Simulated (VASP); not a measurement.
A cell of ZrC (rock salt) near equilibrium:

```
ZrC
1.0
    0.00000     2.35548     2.35548
    2.35548     0.00000     2.35548
    2.35548     2.35548     0.00000
Zr C
1 1
Direct
  0.00000   0.00000   0.00000
  0.50000   0.50000   0.50000
```

These are PBE GGA, VASP's PBE PAW potentials (set 64) (plane waves; VASP) values and carry that method's errors.

```
run               ΔE (meV/atom)    σxx    σyy    σzz  largest shear component, with its sign (GPa)  largest force (eV/Å)
----------------  -------------  -----  -----  -----  --------------------------------------------  --------------------
as it is                    0.0  -0.08  -0.08  -0.08                                          0.00                 0.000
after one change            1.0  -0.08   0.06  -0.08                                          0.00                 0.163
```
Stress is in GPa, positive when the cell is compressed.

Question: Name the change that produced these shifts.
(A) isotropic strain of +0.5 %
(B) uniaxial strain of +1.0 % along y
(C) isotropic strain of +3.0 %
(D) atom 1 (Zr) moved by -0.025 Å along y

Answer: D, atom 1 (Zr) moved by -0.025 Å along y

The compound is ZrC in the rock salt structure.
